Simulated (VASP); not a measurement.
# GeRh3 in VASP: further runs

Runs on GeRh3. Level: PBE. Tasks: single point.

Program: VASP 6.6.1. These are calculated values, not measurements. Logs are shortened: lines on timing, memory, paths and dates and some standing lists are left out, and cuts for length are marked.

## Step 1: The slab as given

The cell holds a slab with vacuum, 12 atoms: a = 3.907 Å, b = 3.885 Å, c = 21.890 Å, α = 90.00°, β = 90.00°, γ = 89.05°.

The cell was built by a generator and needn't be a form met in nature.

## Step 2: Single point, PBE

Input file INCAR:

```
PREC = Accurate
ENCUT = 520
EDIFF = 1E-6
ISMEAR = -1
SIGMA = 0.05
LREAL = False
LASPH = True
NELM = 80
ALGO = Fast
ISIF = 2
LWAVE = False
LCHARG = False
GGA = PE
NBANDS = 100
```

Input file KPOINTS:

```
regular mesh
0
Gamma
  4 4 1
```

Input file POSCAR:

```
GeRh3
1.0
    3.9069730000      0.0000000000      0.0000000000
    0.0645400000      3.8849050000      0.0000000000
    0.0000000000      0.0000000000     21.8895350000
Rh Ge
9 3
Direct
    0.0352612683      0.4943938140      0.0466995758
    0.0369372474      0.4832223697      0.2215266793
    0.9677515364      0.4996727076      0.3965555230
    0.5122108433      0.0161615278      0.0444593729
    0.5517174938      0.9796970582      0.2235762432
    0.5147239021      0.0070593747      0.3916132983
    0.4721422044      0.5140092229      0.1285115924
    0.4953102176      0.4656391855      0.3101900063
    0.5166597004      0.4856445653      0.4902570109
    0.9709334695      0.0079973642      0.1343990176
    0.9674543799      0.9754858870      0.3068840887
    0.9440059018      0.9445991601      0.4829901595
```

Potentials or basis: VASP PAW PBE potentials, release 64 (Rh_pv, Ge_d).

The run is started by

```
> cat potpaw_PBE.64/Rh_pv/POTCAR potpaw_PBE.64/Ge_d/POTCAR > POTCAR
> mpirun -np 1 vasp_std > vasp.out
```

OUTCAR:

```text
PREC = Accurate
   ENCUT = 520
   EDIFF = 1E-6
   ISMEAR = -1
   LREAL = False
   LASPH = True
   NELM = 80
   ISIF = 2
   GGA = PE

 ion  position               nearest neighbor table
   1  0.035  0.494  0.047-   7 2.48   4 2.61  10 2.71   4 2.78  10 2.78   4 2.79   7 2.84   4 2.85

   2  0.037  0.483  0.222-   8 2.64   7 2.66  10 2.67   5 2.68  11 2.68  11 2.73   5 2.75   5 2.78
                            10 2.80   5 2.81   8 2.87   7 3.00
   3  0.968  0.500  0.397-  12 2.56   6 2.63   6 2.63   8 2.65  11 2.70   9 2.71   8 2.80  11 2.83
                             6 2.85  12 2.87   6 2.93   9 2.97
   4  0.512  0.016  0.044-   1 2.61  10 2.66   7 2.67   7 2.69   1 2.78   1 2.79   1 2.85  10 2.89
[... 11 lines left out ...]
  10  0.971  0.008  0.134-   5 2.55   4 2.66   2 2.67   1 2.71   7 2.72   7 2.75   7 2.76   1 2.78
                             2 2.80   7 2.80   4 2.89   5 2.99
  11  0.967  0.975  0.307-   5 2.44   6 2.56   8 2.63   2 2.68   3 2.70   8 2.73   2 2.73   3 2.83
                             8 2.83   6 2.83   8 2.84   5 2.92
  12  0.944  0.945  0.483-   9 2.47   3 2.56   6 2.62   9 2.67   9 2.84   3 2.87   6 3.01   9 3.10

  LATTYP: Found a simple monoclinic cell.
 ALAT       =     3.8854410651
 B/A-ratio  =     5.6337323442
 C/A-ratio  =     1.0055416964
 COS(beta)  =    -0.0166107268

  Lattice vectors:

 A1 = (   0.0645400000,   3.8849050000,   0.0000000000)
 A2 = (   0.0000000000,   0.0000000000, -21.8895350000)
 A3 = (  -3.9069730000,   0.0000000000,   0.0000000000)

Analysis of symmetry for initial positions (statically):
=====================================================================
 Subroutine PRICEL returns:
 Original cell was already a primitive cell.

 Routine SETGRP: Setting up the symmetry group for a
 simple monoclinic supercell.

 Subroutine GETGRP returns: Found  1 space group operations
 (whereof  1 operations were pure point group operations)
 out of a pool of  4 trial point group operations.

The static configuration has the point symmetry C_1 .

Analysis of symmetry for dynamics (positions and initial velocities):
=====================================================================
 Subroutine PRICEL returns:
 Original cell was already a primitive cell.

 Routine SETGRP: Setting up the symmetry group for a
 simple monoclinic supercell.

 Subroutine GETGRP returns: Found  1 space group operations
 (whereof  1 operations were pure point group operations)
 out of a pool of  4 trial point group operations.

The dynamic configuration has the point symmetry C_1 .

 Subroutine INISYM returns: Found  1 space group operations
 (whereof  1 operations are pure point group operations),
 and found     1 'primitive' translations

----------------------------------------------------------------------------------------

                                     Primitive cell

  volume of cell :     332.2442

  direct lattice vectors                    reciprocal lattice vectors
     3.906973000  0.000000000  0.000000000     0.255952626 -0.004252146  0.000000000
     0.064540000  3.884905000  0.000000000     0.000000000  0.257406552  0.000000000
     0.000000000  0.000000000 21.889535000     0.000000000  0.000000000  0.045683931

  length of vectors
     3.906973000  3.885441065 21.889535000     0.255987944  0.257406552  0.045683931

  position of ions in fractional coordinates (direct lattice)
     0.035261268  0.494393814  0.046699576
     0.036937247  0.483222370  0.221526679
     0.967751536  0.499672708  0.396555523
     0.512210843  0.016161528  0.044459373
     0.551717494  0.979697058  0.223576243
     0.514723902  0.007059375  0.391613298
     0.472142204  0.514009223  0.128511592
     0.495310218  0.465639186  0.310190006
     0.516659700  0.485644565  0.490257011
     0.970933469  0.007997364  0.134399018
     0.967454380  0.975485887  0.306884089
     0.944005902  0.944599160  0.482990159

  ion indices of the primitive-cell ions
   primitive index   ion index
                 1           1
                 2           2
                 3           3
                 4           4
                 5           5
                 6           6
                 7           7
                 8           8
                 9           9
                10          10
                11          11
                12          12

----------------------------------------------------------------------------------------

 KPOINTS: regular mesh

Automatic generation of k-mesh.
 Grid dimensions read from file:
 generate k-points for:    4    4    1

 Generating k-lattice:

  Cartesian coordinates                     Fractional coordinates (reciprocal lattice)
     0.063988157 -0.001063036  0.000000000     0.250000000  0.000000000  0.000000000
     0.000000000  0.064351638  0.000000000     0.000000000  0.250000000  0.000000000
     0.000000000  0.000000000  0.045683931     0.000000000  0.000000000  1.000000000

  Length of vectors
     0.063996986  0.064351638  0.045683931

  Shift w.r.t. Gamma in fractional coordinates (k-lattice)
     0.000000000  0.000000000  0.000000000

 Subroutine IBZKPT returns following result:
 ===========================================

 Found     10 irreducible k-points:

 Following reciprocal coordinates:
            Coordinates               Weight
  0.000000  0.000000  0.000000      1.000000
  0.250000  0.000000  0.000000      2.000000
  0.500000  0.000000  0.000000      1.000000
  0.000000  0.250000  0.000000      2.000000
  0.250000  0.250000  0.000000      2.000000
  0.500000  0.250000  0.000000      2.000000
 -0.250000  0.250000  0.000000      2.000000
  0.000000  0.500000  0.000000      1.000000
  0.250000  0.500000  0.000000      2.000000
  0.500000  0.500000  0.000000      1.000000
   k-points           NKPTS =     10   k-points in BZ     NKDIM =     10   number of bands    NBANDS=    100
   number of dos      NEDOS =    301   number of ions     NIONS =     12
   total plane-waves  NPLWV = 151200
   dimension x,y,z NGX =    30 NGY =   30 NGZ =  168
   dimension x,y,z NGXF=    60 NGYF=   60 NGZF=  336
   ions per type =               9   3
   NGX,Y,Z   is equivalent  to a cutoff of  12.77, 12.84, 12.76 a.u.
   NGXF,Y,Z  is equivalent  to a cutoff of  25.53, 25.67, 25.52 a.u.
 SYSTEM =  unknown system
   PREC   = accura    normal or accurate (medium, high low for compatibility)
   ISTART =      0    job   : 0-new  1-cont  2-samecut
   ICHARG =      2    charge: 1-file 2-atom 10-const
   ISPIN  =      1    spin polarized calculation?
   LNONCOLLINEAR =      F non collinear calculations
   LSORBIT =      F    spin-orbit coupling
   LASPH  =      T    aspherical Exc in radial PAW
   ENCUT  =  520.0 eV  38.22 Ry    6.18 a.u.   7.26  7.22 40.70*2*pi/ulx,y,z
   NELM   =     80;   NELMIN=  2; NELMDL= -5     # of ELM steps
   EDIFF  = 0.1E-05   stopping-criterion for ELM
   LREAL  =      F    real-space projection
   EDIFFG = 0.1E-04   stopping-criterion for IOM
   NSW    =      0    number of steps for IOM
   IBRION =     -1    ionic relax: 0-MD 1-quasi-New 2-CG
   NFREE  =      0    steps in history (QN), initial steepest desc. (CG)
   ISIF   =      2    stress and relaxation
   ISYM   =      2    0-nonsym 1-usesym 2-fastsym
   POTIM  = 0.5000    time-step for ionic-motion
   TEBEG  =    0.0;   TEEND  =   0.0 temperature during run
   PSTRESS=    0.0 pullay stress
   NELECT =     177.0000    total number of electrons
   NUPDOWN=      -1.0000    fix difference up-down
   EMIN   =  10.00;   EMAX   =-10.00  energy-range for DOS
   EFERMI =   0.00;   METHOD = LEGACY
   ISMEAR =    -1;   SIGMA  =   0.05  broadening in eV -4-tet -1-fermi 0-gaus
   EFERMI_NEDOS =   21; number of points for ismear=-14 and -15
   IALGO  =     68    algorithm
   IMIX   =      4    mixing-type and parameters
     AMIX     =   0.40;   BMIX     =  1.00
     AMIX_MAG =   1.60;   BMIX_MAG =  1.00
  volume/ion in A,a.u.               =      27.69       186.84
  Fermi-wavevector in a.u.,A,eV,Ry     =   1.327130  2.507912 23.963588  1.761274
  Thomas-Fermi vector in A             =   2.456465
   LORBIT       =      0    0 simple, 1 ext, 2 COOP (PROOUT), +10 PAW based schemes
   GGA     = PE    functional components
   LHFCALC =     F    Hartree Fock is set to
   AEXX    =    0.0000 exact exchange contribution
   IVDW    =     0    specifies the selected vdW correction
   LEPSILON=     F    determine dielectric tensor
   LRPA    =     F    only Hartree local field effects (RPA)
 non-spin polarized calculation
 RMM-DIIS sequential band-by-band and
  energy-cutoff  :      520.00
  volume of cell :      332.24
 maximum number of plane-waves:      8974
 NGX is ok and might be reduce to    30
   NGX = 15   NGY = 15   NGZ = 81

 number of electron     177.0000005 magnetization

 Free energy of the ion-electron system (eV)
  ---------------------------------------------------
  ext. energy  EPLUGINS =         0.00000000
  ---------------------------------------------------
  free energy    TOTEN  =       -77.15307482 eV

  energy without entropy =      -77.02496300  energy(sigma->0) =      -77.08901891

 E-fermi :   3.2535     XC(G=0):  -7.9391

 val. band max:        3.2498298967   @ k =  -0.2500   0.2500   0.0000
 cond. band min:       3.2714855908   @ k =   0.2500   0.0000   0.0000
 fundamental gap:      0.0216556941
 Fermi energy:         3.2535453372

 k-point     1 :       0.0000    0.0000    0.0000
  band No.  band energies     occupation
      1     -43.2538      2.00000
      2     -43.2387      2.00000
      3     -43.1402      2.00000
      4     -43.1379      2.00000
      5     -43.0878      2.00000
      6     -43.0639      2.00000
[... 1019 lines left out ...]
     99       5.0609      0.00000
    100       5.2944      0.00000

------------------------ aborting loop because EDIFF is reached ----------------------------------------

  FORCE on cell =-STRESS in cart. coord.  units (eV):
  Direction    XX          YY          ZZ          XY          YZ          ZX
  --------------------------------------------------------------------------------------
  -------------------------------------------------------------------------------------
  Total       -9.1719874     -8.8107788     -3.7340370     -0.4282843      0.2843892      1.6034031
  in kB      -44.2299739    -42.4881215    -18.0066054     -2.0653107      1.3714071      7.7320730
  external PRESSURE =     -34.9082336 kB  Pullay stress =       0.0000000 kB

 VOLUME and BASIS-vectors are now :
 -----------------------------------------------------------------------------
  energy-cutoff  :      520.00
  volume of cell :      332.24
      direct lattice vectors                 reciprocal lattice vectors
     3.906973000  0.000000000  0.000000000     0.255952626 -0.004252146  0.000000000
     0.064540000  3.884905000  0.000000000     0.000000000  0.257406552  0.000000000
     0.000000000  0.000000000 21.889535000     0.000000000  0.000000000  0.045683931

 POSITION                                       TOTAL-FORCE (eV/Angst)
 -----------------------------------------------------------------------------------
      0.16967      1.92067      1.02223        -0.888555      0.066309     -0.178075
      0.17550      1.87727      4.84912        -0.365344     -0.153580     -0.364595
      3.81323      1.94118      8.68042         1.614530     -0.270897      0.300295
      2.00224      0.06279      0.97319         0.160904     -0.141408      0.582607
      2.21878      3.80603      4.89398        -0.848427      0.189345     -0.931968
      2.01147      0.02743      8.57223        -1.342548     -0.777276      1.260302
      1.87782      1.99688      2.81306         0.998294     -0.070611      0.812439
      1.96522      1.80896      6.78991        -0.269898      1.100476     -0.556248
      2.04992      1.88668     10.73150        -0.514672     -0.130126     -0.623775
      3.79393      0.03107      2.94193         0.174943     -0.124463     -0.206592
      3.84278      3.78967      6.71755         0.967494     -0.098256      0.340229
      3.74917      3.66968     10.57243         0.313280      0.410487     -0.434618
 -----------------------------------------------------------------------------------
    total drift:                               -0.000602      0.002672     -0.002626

  FREE ENERGIE OF THE ION-ELECTRON SYSTEM (eV)
  ---------------------------------------------------
  free  energy   TOTEN  =       -77.1530748244 eV

  energy  without entropy=      -77.0249630006  energy(sigma->0) =      -77.08901891
```

It took 17 min on 1 thread of Intel Xeon Platinum 8488C (Sapphire Rapids), shared host; peak memory 0.53 GiB.

Results:

| Item | Value |
| --- | --- |
| Free energy | -77.1531 eV |
| Largest force | 1.999 eV/Å |
| Band gap on the k mesh | none (metal or under the smearing width) |

Forces in eV/Å, atoms in the order of the input:
```
Rh  -0.889  0.066 -0.178
Rh  -0.365 -0.154 -0.365
Rh   1.615 -0.271  0.300
Rh   0.161 -0.141  0.583
Rh  -0.848  0.189 -0.932
Rh  -1.343 -0.777  1.260
Rh   0.998 -0.071  0.812
Rh  -0.270  1.100 -0.556
Rh  -0.515 -0.130 -0.624
Ge   0.175 -0.124 -0.207
Ge   0.967 -0.098  0.340
Ge   0.313  0.410 -0.435
```

Caveat: the k mesh is coarse (spacing up to 0.40 Å⁻¹), so the values aren't converged.

## Step 3: Single point, PBE

Input file INCAR:

```
SYSTEM = GeRh3
PREC = Accurate
ENCUT = 520
EDIFF = 1E-6
ISMEAR = -1
SIGMA = 0.05
LREAL = .False.
LASPH = .True.
NELM = 100
ALGO = Fast
ISIF = 2
LWAVE = .False.
LCHARG = .False.
GGA = PE
NBANDS = 100
```

Input file KPOINTS:

```
Automatic mesh
0
Gamma
  4 4 1
  0 0 0
```

Input file POSCAR:

```
GeRh3
1.0
    3.9069730000      0.0000000000      0.0000000000
    0.0645400000      3.8849050000      0.0000000000
    0.0000000000      0.0000000000     21.8895350000
Rh Ge
9 3
Direct
    0.0113822662      0.5035914649      0.0503211695
    0.0481894360      0.4896060521      0.2209795685
    0.9951024383      0.5062386339      0.3994743607
    0.5292156554      0.0157223922      0.0469180821
    0.5562791779      1.0053342360      0.2135584881
    0.4924063370     -0.0100908516      0.3926294917
    0.4702062156      0.5118222968      0.1353770649
    0.4993027553      0.4657362278      0.3100865322
    0.5032081908      0.4668451352      0.4901320197
    0.9712906656      0.0113820029      0.1354551387
    0.9822801086      0.9544799680      0.3055108754
    0.9251700216      0.9490347898      0.4746822169
```

Potentials or basis: VASP PAW PBE potentials, release 64 (Rh_pv, Ge_d).

The run is started by

```
> cat potpaw_PBE.64/Rh_pv/POTCAR potpaw_PBE.64/Ge_d/POTCAR > POTCAR
> mpirun -np 1 vasp_std > vasp.out
```

Wall time 16 min (1 thread of Intel Xeon Platinum 8488C (Sapphire Rapids), shared host); peak memory 0.52 GiB.

It converged, with:

| Property | Result |
| --- | --- |
| Free energy | -77.2637 eV |
| Largest force | 2.084 eV/Å |
| Band gap on the k mesh | none (metal or under the smearing width) |

Forces in eV/Å, atoms in the order of the input:
```
Rh  -0.360 -0.062  0.408
Rh  -1.069  0.193  0.666
Rh   0.247 -1.079 -0.465
Rh  -0.095  0.041  0.715
Rh  -0.996 -0.327  1.664
Rh  -0.516 -0.066  0.280
Rh   1.081 -0.061 -1.780
Rh   0.252  0.511 -0.373
Rh  -0.190  0.024 -0.866
Ge   1.043 -0.187 -1.293
Ge   0.028  0.223  0.168
Ge   0.575  0.790  0.877
```

Levels at points of the mesh, in eV from the Fermi level:
| k point | band 87 | band 88 | band 89 | band 90 | band 91 | band 92 |
| --- | --- | --- | --- | --- | --- | --- |
| (0.00, 0.00, 0.00) | 0.34 | 0.41 | 0.57 | 0.61 | 0.71 | 0.86 |
| (0.50, 0.00, 0.00) | -0.57 | -0.46 | -0.34 | -0.15 | 0.00 | 0.27 |
| (0.00, 0.50, 0.00) | -0.54 | -0.37 | -0.34 | -0.18 | 0.04 | 0.24 |
| (0.50, 0.50, 0.00) | -0.39 | -0.22 | -0.21 | 0.21 | 0.28 | 0.48 |

Caveat: the k mesh is coarse (spacing up to 0.40 Å⁻¹), so the values aren't converged.

## Step 4: Single point, PBE

Input file INCAR:

```
SYSTEM = GeRh3
PREC = Accurate
ENCUT = 520
EDIFF = 1E-6
ISMEAR = -1
SIGMA = 0.05
LREAL = .FALSE.
LASPH = .TRUE.
NELM = 80
ALGO = Fast
ISIF = 2
LWAVE = .FALSE.
LCHARG = .TRUE.
GGA = PE
LELF = .TRUE.
LVHAR = .TRUE.
NBANDS = 100
```

Input file KPOINTS:

```
Automatic mesh
0
G
  4 4 1
  0 0 0
```

Input file POSCAR:

```
GeRh3
1.0
    3.9069730000      0.0000000000      0.0000000000
    0.0645400000      3.8849050000      0.0000000000
    0.0000000000      0.0000000000     21.8895350000
Rh Ge
9 3
Direct
   -0.0190021221      0.5117412137      0.0550970133
    0.0385503231      0.4995030767      0.2222855808
    1.0260888836      0.4919497388      0.4007218061
    0.5426053902      0.0157172441      0.0518522207
    0.5420298217      1.0230883381      0.2090298857
    0.4607385356     -0.0290985236      0.3949251092
    0.4896697146      0.5098953514      0.1364370234
    0.5081499504      0.4769424220      0.3086301742
    0.4864689369      0.4488688913      0.4869427788
    0.9992897421      0.0091564659      0.1309460434
    0.9994082455      0.9402536227      0.3050803957
    0.9225381739      0.9742680966      0.4704904421
```

The run is started by

```
> cat potpaw_PBE.64/Rh_pv/POTCAR potpaw_PBE.64/Ge_d/POTCAR > POTCAR
> mpirun -np 1 vasp_std > vasp.out
```

Run time: 16 min. Hardware: 1 thread of Intel Xeon Platinum 8488C (Sapphire Rapids), shared host; peak memory 0.53 GiB.

The run converged. Its results:

```yaml
Free_energy: -77.1526 eV
Largest_force: 2.342 eV/Å
Band_gap_on_the_k_mesh: none (metal or under the smearing width)
```

Forces in eV/Å, atoms in the order of the input:
```
Rh   0.699 -0.094 -0.295
Rh  -0.705  0.149 -0.082
Rh  -1.988 -0.681 -1.033
Rh  -0.989  0.024 -0.112
Rh  -0.305 -0.971  2.014
Rh   1.027  0.436 -0.328
Rh   0.279  0.523 -1.463
Rh   0.510 -0.262  0.126
Rh   0.414  0.318 -0.280
Ge   0.788 -0.148  0.157
Ge  -0.347  0.606  0.096
Ge   0.619  0.101  1.203
```

Levels at points of the mesh, in eV from the Fermi level:
```tsv
k point	band 86	band 87	band 88	band 89	band 90	band 91
(0.00, 0.00, 0.00)	0.09	0.16	0.39	0.58	0.70	0.73
(0.50, 0.00, 0.00)	-0.55	-0.52	-0.46	-0.30	-0.04	0.06
(0.00, 0.50, 0.00)	-0.50	-0.46	-0.33	-0.23	-0.13	0.02
(0.50, 0.50, 0.00)	-0.49	-0.44	-0.40	-0.17	0.24	0.30
```

Caveat: the k mesh is coarse (spacing up to 0.40 Å⁻¹), so the values aren't converged.
